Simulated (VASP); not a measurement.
OSZICAR of a VASP run on SnO (litharge):

### OSZICAR
```
       N       E                     dE             d eps       ncg     rms          rms(c)
DAV:   1     0.425759905056E+03    0.42576E+03   -0.23296E+04  3736   0.322E+03
DAV:   2     0.293785628761E+02   -0.39638E+03   -0.38898E+03  3832   0.648E+02
DAV:   3    -0.222090165969E+02   -0.51588E+02   -0.51153E+02  4360   0.200E+02
DAV:   4    -0.239274923740E+02   -0.17185E+01   -0.17165E+01  4072   0.390E+01
DAV:   5    -0.239668519529E+02   -0.39360E-01   -0.39349E-01  4544   0.616E+00    0.121E+01
DAV:   6    -0.204744618472E+02    0.34924E+01   -0.16746E+01  5984   0.517E+01    0.489E+00
DAV:   7    -0.205536187342E+02   -0.79157E-01   -0.15680E+00  3704   0.878E+00    0.255E+00
DAV:   8    -0.205426807880E+02    0.10938E-01   -0.27561E-01  5632   0.527E+00    0.807E-01
DAV:   9    -0.205317687940E+02    0.10912E-01   -0.85153E-02  5776   0.404E+00    0.197E-01
DAV:  10    -0.205321433288E+02   -0.37453E-03   -0.72935E-03  5624   0.997E-01    0.888E-02
DAV:  11    -0.205321034501E+02    0.39879E-04   -0.95248E-04  5712   0.397E-01    0.188E-02
DAV:  12    -0.205321214280E+02   -0.17978E-04   -0.20639E-04  4992   0.104E-01    0.237E-02
DAV:  13    -0.205321119369E+02    0.94912E-05   -0.36747E-05  5224   0.866E-02    0.475E-03
DAV:  14    -0.205321121773E+02   -0.24039E-06   -0.29029E-06  3464   0.140E-02
   1 F= -.67911624E+01 E0= -.67907789E+01  d E =-.679116E+01
```

Q: Which electronic solver shows in the log?

A: It is blocked Davidson (ALGO = Normal, or the opening steps of other solvers). The INCAR had ALGO = Normal.

Q: Can the final energy be trusted as converged?

A: The calculation finished and met its thresholds. It stopped with EDIFF = 1E-6, NELM = 100, NSW = 40 and EDIFFG = -0.02 after 1 ionic step (PBE GGA, plane waves, VASP's PBE PAW potentials (set 64)). PBE has no dispersion term, which matters most for the spacing of SnO's layers at low pressure.

The compound is SnO in the litharge structure. This run relaxes it under an external pressure of 45 GPa, so F in the last line is an enthalpy: it includes the pressure–volume term, which the energies of the electronic steps above it leave out.
